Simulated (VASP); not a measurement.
# Sb2Os (P1) in VASP: a series of runs

The runs below take Sb2Os through single point, with PBE.

Program: VASP 6.6.1. These are calculated values, not measurements. Logs are shortened: lines on timing, memory, paths and dates and some standing lists are left out, and cuts for length are marked.

## 1. The cell of the first run

The typed cell holds 6 atoms: a = 5.976 Å, b = 6.736 Å, c = 3.217 Å, α = 87.39°, β = 88.14°, γ = 88.59°.

## 2. Single point, PBE

Input file INCAR:

```
ALGO = Normal ; EDIFF = 1E-6
ENCUT = 520 ; GGA = PE
GGA_COMPAT = F ; ISIF = 2
ISMEAR = -1 ; LASPH = T
LCHARG = F ; LREAL = F
LWAVE = F ; NBANDS = 27
NELM = 120 ; PREC = Accurate
SIGMA = 0.05
```

Input file KPOINTS:

```
k-points
0
Gamma
  3 2 5
```

Input file POSCAR:

```
Sb2Os
1.0
    5.9752840000      0.0723800000      0.0961980000
    0.0814700000      6.7336630000      0.1524550000
    0.0519910000      0.0732010000      3.2158240000
Os Sb
2 4
Direct
    0.9988615820      1.0081343242      0.0219204767
    0.4945557006      0.4906649759      0.4898493829
    0.1948222860      0.3561422164      0.9943183533
    0.8111434097      0.6387394428     -0.0199138372
    0.6782436946      0.1332824581      0.5117766818
    0.3222673470      0.8711470063      0.5191039090
```

Potentials or basis: VASP PAW PBE potentials, release 64 (Os, Sb).

Command:

```
$ cat potpaw_PBE.64/Os/POTCAR potpaw_PBE.64/Sb/POTCAR > POTCAR
$ mpirun -np 1 vasp_std > vasp.out
```

OUTCAR:

```text
EDIFF = 1E-6
   ENCUT = 520
   GGA = PE
   ISIF = 2
   ISMEAR = -1
   LASPH = T
   LREAL = F
   NELM = 120
   PREC = Accurate

 ion  position               nearest neighbor table
   1  0.999  0.008  0.022-   5 2.59   3 2.64   6 2.65   5 2.66   6 2.67   4 2.77
   2  0.495  0.491  0.490-   3 2.53   5 2.62   3 2.64   4 2.65   4 2.74   6 2.74
   3  0.195  0.356  0.994-   2 2.53   2 2.64   1 2.64   4 2.94   5 3.57   5 3.64   6 3.68   6 3.72
                             5 3.77
   4  0.811  0.639  0.980-   2 2.65   2 2.74   1 2.77   3 2.94   6 3.61   5 3.67   6 3.70   6 3.70

   5  0.678  0.133  0.512-   1 2.59   2 2.62   1 2.66   6 2.80   3 3.57   3 3.64   4 3.67   3 3.77

   6  0.322  0.871  0.519-   1 2.65   1 2.67   2 2.74   5 2.80   4 3.61   3 3.68   4 3.70   4 3.70
                             3 3.72

  LATTYP: Found a triclinic cell.
 ALAT       =    15.8795491511
 B/A-ratio  =     0.4241859303
 C/A-ratio  =     0.4215853258
 COS(alpha) =     0.0000319281
 COS(beta)  =     0.5130858928
 COS(gamma) =     0.8391539303

  Lattice vectors:

 A1 = (   6.0342420000,  13.3933040000,  -6.0305400000)
 A2 = (   0.0814700000,   6.7336630000,   0.1524550000)
 A3 = (   5.9232930000,  -0.0008210000,  -3.1196260000)

Analysis of symmetry for initial positions (statically):
=====================================================================
 Subroutine PRICEL returns:
 Original cell was already a primitive cell.

 Routine SETGRP: Setting up the symmetry group for a
 triclinic supercell.

 Subroutine GETGRP returns: Found  1 space group operations
 (whereof  1 operations were pure point group operations)
 out of a pool of  2 trial point group operations.

The static configuration has the point symmetry C_1 .

Analysis of symmetry for dynamics (positions and initial velocities):
=====================================================================
 Subroutine PRICEL returns:
 Original cell was already a primitive cell.

 Routine SETGRP: Setting up the symmetry group for a
 triclinic supercell.

 Subroutine GETGRP returns: Found  1 space group operations
 (whereof  1 operations were pure point group operations)
 out of a pool of  2 trial point group operations.

The dynamic configuration has the point symmetry C_1 .

 Subroutine INISYM returns: Found  1 space group operations
 (whereof  1 operations are pure point group operations),
 and found     1 'primitive' translations

----------------------------------------------------------------------------------------

                                     Primitive cell

  volume of cell :     129.2723

  direct lattice vectors                    reciprocal lattice vectors
     5.975284000  0.072380000  0.096198000     0.167422726 -0.001965363 -0.002662026
     0.081470000  6.733663000  0.152455000    -0.001746079  0.148604653 -0.003354421
     0.051991000  0.073201000  3.215824000    -0.004925497 -0.006986221  0.311200949

  length of vectors
     5.976496616  6.735881330  3.217077159     0.167455421  0.148652762  0.311318323

  position of ions in fractional coordinates (direct lattice)
     0.998861582  0.008134324  0.021920477
     0.494555701  0.490664976  0.489849383
     0.194822286  0.356142216  0.994318353
     0.811143410  0.638739443  0.980086163
     0.678243695  0.133282458  0.511776682
     0.322267347  0.871147006  0.519103909

  ion indices of the primitive-cell ions
   primitive index   ion index
                 1           1
                 2           2
                 3           3
                 4           4
                 5           5
                 6           6

----------------------------------------------------------------------------------------

 KPOINTS: k-points

Automatic generation of k-mesh.
 Grid dimensions read from file:
 generate k-points for:    3    2    5

 Generating k-lattice:

  Cartesian coordinates                     Fractional coordinates (reciprocal lattice)
     0.055807575 -0.000655121 -0.000887342     0.333333333  0.000000000  0.000000000
    -0.000873039  0.074302326 -0.001677211    -0.000000000  0.500000000 -0.000000000
    -0.000985099 -0.001397244  0.062240190     0.000000000  0.000000000  0.200000000

  Length of vectors
     0.055818474  0.074326381  0.062263665

  Shift w.r.t. Gamma in fractional coordinates (k-lattice)
     0.000000000  0.000000000  0.000000000

 Subroutine IBZKPT returns following result:
 ===========================================

 Found     16 irreducible k-points:

 Following reciprocal coordinates:
            Coordinates               Weight
  0.000000  0.000000  0.000000      1.000000
  0.333333  0.000000  0.000000      2.000000
  0.000000  0.500000  0.000000      1.000000
  0.333333  0.500000  0.000000      2.000000
 -0.000000 -0.000000  0.200000      2.000000
  0.333333 -0.000000  0.200000      2.000000
[... 8 lines left out ...]
  0.333333  0.500000  0.400000      2.000000
 -0.333333  0.500000  0.400000      2.000000
   k-points           NKPTS =     16   k-points in BZ     NKDIM =     16   number of bands    NBANDS=     27
   number of dos      NEDOS =    301   number of ions     NIONS =      6
   total plane-waves  NPLWV =  57600
   dimension x,y,z NGX =    48 NGY =   50 NGZ =   24
   dimension x,y,z NGXF=    96 NGYF=  100 NGZF=   48
   ions per type =               2   4
   NGX,Y,Z   is equivalent  to a cutoff of  13.35, 12.34, 12.40 a.u.
   NGXF,Y,Z  is equivalent  to a cutoff of  26.70, 24.68, 24.80 a.u.
 SYSTEM =  unknown system
   PREC   = accura    normal or accurate (medium, high low for compatibility)
   ISTART =      0    job   : 0-new  1-cont  2-samecut
   ICHARG =      2    charge: 1-file 2-atom 10-const
   ISPIN  =      1    spin polarized calculation?
   LNONCOLLINEAR =      F non collinear calculations
   LSORBIT =      F    spin-orbit coupling
   LASPH  =      T    aspherical Exc in radial PAW
   ENCUT  =  520.0 eV  38.22 Ry    6.18 a.u.  11.11 12.52  5.98*2*pi/ulx,y,z
   NELM   =    120;   NELMIN=  2; NELMDL= -5     # of ELM steps
   EDIFF  = 0.1E-05   stopping-criterion for ELM
   LREAL  =      F    real-space projection
   EDIFFG = 0.1E-04   stopping-criterion for IOM
   NSW    =      0    number of steps for IOM
   IBRION =     -1    ionic relax: 0-MD 1-quasi-New 2-CG
   NFREE  =      0    steps in history (QN), initial steepest desc. (CG)
   ISIF   =      2    stress and relaxation
   ISYM   =      2    0-nonsym 1-usesym 2-fastsym
   POTIM  = 0.5000    time-step for ionic-motion
   TEBEG  =    0.0;   TEEND  =   0.0 temperature during run
   PSTRESS=    0.0 pullay stress
   NELECT =      36.0000    total number of electrons
   NUPDOWN=      -1.0000    fix difference up-down
   EMIN   =  10.00;   EMAX   =-10.00  energy-range for DOS
   EFERMI =   0.00;   METHOD = LEGACY
   ISMEAR =    -1;   SIGMA  =   0.05  broadening in eV -4-tet -1-fermi 0-gaus
   EFERMI_NEDOS =   21; number of points for ismear=-14 and -15
   IALGO  =     38    algorithm
   IMIX   =      4    mixing-type and parameters
     AMIX     =   0.40;   BMIX     =  1.00
     AMIX_MAG =   1.60;   BMIX_MAG =  1.00
  volume/ion in A,a.u.               =      21.55       145.40
  Fermi-wavevector in a.u.,A,eV,Ry     =   1.069073  2.020254 15.550320  1.142916
  Thomas-Fermi vector in A             =   2.204741
   LORBIT       =      0    0 simple, 1 ext, 2 COOP (PROOUT), +10 PAW based schemes
   GGA     = PE    functional components
   LHFCALC =     F    Hartree Fock is set to
   AEXX    =    0.0000 exact exchange contribution
   IVDW    =     0    specifies the selected vdW correction
   LEPSILON=     F    determine dielectric tensor
   LRPA    =     F    only Hartree local field effects (RPA)
 non-spin polarized calculation
  energy-cutoff  :      520.00
  volume of cell :      129.27
 maximum number of plane-waves:      3496
 NGX is ok and might be reduce to    48
   NGX = 23   NGY = 25   NGZ = 11

 number of electron      35.9999999 magnetization

 Free energy of the ion-electron system (eV)
  ---------------------------------------------------
  ext. energy  EPLUGINS =         0.00000000
  ---------------------------------------------------
  free energy    TOTEN  =       -38.66266206 eV

  energy without entropy =      -38.66018108  energy(sigma->0) =      -38.66142157

 E-fermi :   8.8401     XC(G=0): -11.1758

 val. band max:        8.6580805059   @ k =   0.0000   0.5000   0.2000
 cond. band min:       8.9999179198   @ k =  -0.0000  -0.0000   0.2000
 fundamental gap:      0.3418374139
 Fermi energy:         8.8400790583

 k-point     1 :       0.0000    0.0000    0.0000
  band No.  band energies     occupation
      1      -4.0519      2.00000
      2      -1.8969      2.00000
      3      -0.7900      2.00000
      4      -0.4344      2.00000
      5       2.0930      2.00000
      6       3.2192      2.00000
[... 19 lines left out ...]
     26      15.4342      0.00000
     27      15.7329      0.00000

 k-point     2 :       0.3333    0.0000    0.0000
  band No.  band energies     occupation
      1      -3.5714      2.00000
      2      -2.1840      2.00000
      3      -1.2969      2.00000
      4      -0.8994      2.00000
      5       2.7696      2.00000
      6       2.9898      2.00000
[... 19 lines left out ...]
     26      14.2350      0.00000
     27      14.8280      0.00000

 k-point     3 :       0.0000    0.5000    0.0000
  band No.  band energies     occupation
      1      -3.4290      2.00000
      2      -3.0621      2.00000
      3      -0.5189      2.00000
      4      -0.3960      2.00000
      5       2.7340      2.00000
      6       2.9902      2.00000
[... 19 lines left out ...]
     26      15.3112      0.00000
     27      15.9266      0.00000

 k-point     4 :       0.3333    0.5000    0.0000
  band No.  band energies     occupation
      1      -2.9992      2.00000
      2      -2.6090      2.00000
      3      -1.5268      2.00000
      4      -1.3778      2.00000
      5       3.2211      2.00000
      6       3.4081      2.00000
[... 19 lines left out ...]
     26      14.4340      0.00000
     27      14.5929      0.00000

 k-point     5 :      -0.0000   -0.0000    0.2000
  band No.  band energies     occupation
      1      -3.4475      2.00000
      2      -1.3760      2.00000
      3      -0.4115      2.00000
      4      -0.1260      2.00000
      5       2.8684      2.00000
      6       3.7065      2.00000
[... 19 lines left out ...]
     26      13.6414      0.00000
     27      14.8054      0.00000

 k-point     6 :       0.3333   -0.0000    0.2000
  band No.  band energies     occupation
      1      -3.0438      2.00000
      2      -1.7363      2.00000
      3      -0.6848      2.00000
      4      -0.4345      2.00000
      5       3.3417      2.00000
      6       3.5789      2.00000
[... 204 lines left out ...]
      1      -1.5308      2.00000
      2      -0.9143      2.00000
      3       0.5228      2.00000
      4       0.7676      2.00000
      5       3.3360      2.00000
      6       3.9963      2.00000
[... 19 lines left out ...]
     26      13.3499      0.00000
     27      14.2188      0.00000

 k-point    14 :       0.0000    0.5000    0.4000
  band No.  band energies     occupation
      1      -1.3056      2.00000
      2      -0.8480      2.00000
      3       0.2736      2.00000
      4       0.4463      2.00000
      5       2.9900      2.00000
      6       3.1214      2.00000
[... 19 lines left out ...]
     26      13.3809      0.00000
     27      13.6922      0.00000

 k-point    15 :       0.3333    0.5000    0.4000
  band No.  band energies     occupation
      1      -1.2750      2.00000
      2      -0.8419      2.00000
      3       0.2749      2.00000
      4       0.4430      2.00000
      5       3.3369      2.00000
      6       3.5024      2.00000
[... 19 lines left out ...]
     26      13.2622      0.00000
     27      13.9574      0.00000

 k-point    16 :      -0.3333    0.5000    0.4000
  band No.  band energies     occupation
      1      -1.2052      2.00000
      2      -0.7852      2.00000
      3       0.2202      2.00000
      4       0.3123      2.00000
      5       3.2196      2.00000
      6       3.4299      2.00000
[... 19 lines left out ...]
     26      13.2081      0.00000
     27      13.4980      0.00000

------------------------ aborting loop because EDIFF is reached ----------------------------------------

  FORCE on cell =-STRESS in cart. coord.  units (eV):
  Direction    XX          YY          ZZ          XY          YZ          ZX
  --------------------------------------------------------------------------------------
  -------------------------------------------------------------------------------------
  Total        4.8881721      1.3312259      4.4995706     -0.7336561     -2.2097750     -3.6463477
  in kB       60.5831295     16.4989753     55.7668724     -9.0928029    -27.3875562    -45.1921812
  external PRESSURE =      44.2829924 kB  Pullay stress =       0.0000000 kB

 VOLUME and BASIS-vectors are now :
 -----------------------------------------------------------------------------
  energy-cutoff  :      520.00
  volume of cell :      129.27
      direct lattice vectors                 reciprocal lattice vectors
     5.975284000  0.072380000  0.096198000     0.167422726 -0.001965363 -0.002662026
     0.081470000  6.733663000  0.152455000    -0.001746079  0.148604653 -0.003354421
     0.051991000  0.073201000  3.215824000    -0.004925497 -0.006986221  0.311200949

 POSITION                                       TOTAL-FORCE (eV/Angst)
 -----------------------------------------------------------------------------------
      5.97028      0.12868      0.16782         0.216332     -0.778107     -0.601448
      3.02055      3.37563      1.69765         0.820399      1.212812      0.067084
      1.24483      2.48503      3.27059        -1.573854     -0.229166      0.556241
      4.94981      4.43151      3.32719         0.692023      0.212849      0.058071
      4.09016      0.98403      1.73135         0.173200      0.942377      0.123802
      2.02360      5.92733      1.83316        -0.328101     -1.360765     -0.203749
 -----------------------------------------------------------------------------------
    total drift:                                0.000038     -0.000134      0.000036

  FREE ENERGIE OF THE ION-ELECTRON SYSTEM (eV)
  ---------------------------------------------------
  free  energy   TOTEN  =       -38.6626620635 eV

  energy  without entropy=      -38.6601810791  energy(sigma->0) =      -38.66142157
```

Run time: 75 s. Hardware: 1 thread of AMD EPYC 7R13 (Zen 3), shared host; peak memory 0.22 GiB.

What came out:

```
Free energy            : -38.6627 eV
Pressure               : 4.4 GPa
Largest force          : 1.685 eV/Å
Band gap on the k mesh : 0.34 eV (least direct gap 0.77 eV)
```

Forces in eV/Å, atoms in the order of the input:
```
Os   0.216 -0.778 -0.601
Os   0.820  1.213  0.067
Sb  -1.574 -0.229  0.556
Sb   0.692  0.213  0.058
Sb   0.173  0.942  0.124
Sb  -0.328 -1.361 -0.204
```

Levels at points of the mesh, in eV from the valence-band top:
```tsv
k point	band 16	band 17	band 18	band 19	band 20	band 21
(0.00, 0.00, 0.00)	-0.55	-0.50	-0.48	2.14	2.24	3.54
(0.00, 0.50, 0.00)	-0.60	-0.57	-0.28	2.23	2.45	2.80
```

Caveat: the k points lie up to 0.47 Å⁻¹ apart; spin-orbit coupling is left out, which moves the levels of the heavy elements; forces of over 1 eV/Å act on the atoms, so gaps and moduli don't describe the material at rest.

## 3. Single point, PBE

Input file INCAR:

```
SYSTEM = Sb2Os
PREC = Accurate ; ENCUT = 520
EDIFF = 1E-6 ; ISMEAR = -1
SIGMA = 0.05 ; LREAL = .False.
LASPH = .True. ; NELM = 120
ALGO = Normal ; ISIF = 2
LWAVE = .False. ; LCHARG = .True.
GGA = PE ; LELF = .True.
LVHAR = .True. ; NBANDS = 27
GGA_COMPAT = .False.
```

Input file KPOINTS:

```
Automatic mesh
0
Gamma
  3 2 5
  0 0 0
```

Input file POSCAR:

```
Sb2Os
1.0
    5.9752840000      0.0723800000      0.0961980000
    0.0814700000      6.7336630000      0.1524550000
    0.0519910000      0.0732010000      3.2158240000
Os Sb
2 4
Direct
    0.9998760844      1.0107535023      0.0165094530
    0.4991903090      0.4920248439      0.4852545547
    0.1888297814      0.3541532672      0.9907207348
    0.8055493361      0.6409962331     -0.0242930943
    0.6787256458      0.1300145557      0.5080345135
    0.3276177353      0.8708631392      0.5257596153
```

Potentials or basis: VASP PAW PBE potentials, release 64 (Os, Sb).

Command:

```
$ cat potpaw_PBE.64/Os/POTCAR potpaw_PBE.64/Sb/POTCAR > POTCAR
$ mpirun -np 1 vasp_std > vasp.out
```

It took 85 s on 1 thread of AMD EPYC 7R13 (Zen 3), shared host; peak memory 0.22 GiB.

It converged, with:

- Free energy: -38.6283 eV
- Pressure: 4.3 GPa
- Largest force: 1.695 eV/Å
- Band gap on the k mesh: 0.32 eV (least direct gap 0.80 eV)

Forces in eV/Å, atoms in the order of the input:
```
Os   0.362 -1.271 -0.473
Os  -0.053  0.656  0.326
Sb  -0.848  0.434  0.396
Sb   1.146  0.164 -0.003
Sb   0.229  1.445  0.127
Sb  -0.835 -1.427 -0.373
```

Stress tensor (GPa, compression positive):
```
 5.81 -0.23 -4.59
-0.23  2.12 -2.61
-4.59 -2.61  5.06
```

Levels at points of the mesh, in eV from the valence-band top:
```tsv
k point	band 15	band 16	band 17	band 18	band 19	band 20	band 21	band 22
(0.00, 0.00, 0.00)	-1.20	-0.54	-0.47	-0.47	2.11	2.21	3.57	3.78
(0.00, 0.50, 0.00)	-0.67	-0.64	-0.58	-0.24	2.21	2.46	2.79	3.06
```

Caveat: the k points lie up to 0.47 Å⁻¹ apart; spin-orbit coupling is left out, which moves the levels of the heavy elements; forces of over 1 eV/Å act on the atoms, so gaps and moduli don't describe the material at rest. A k mesh can miss the band edges.
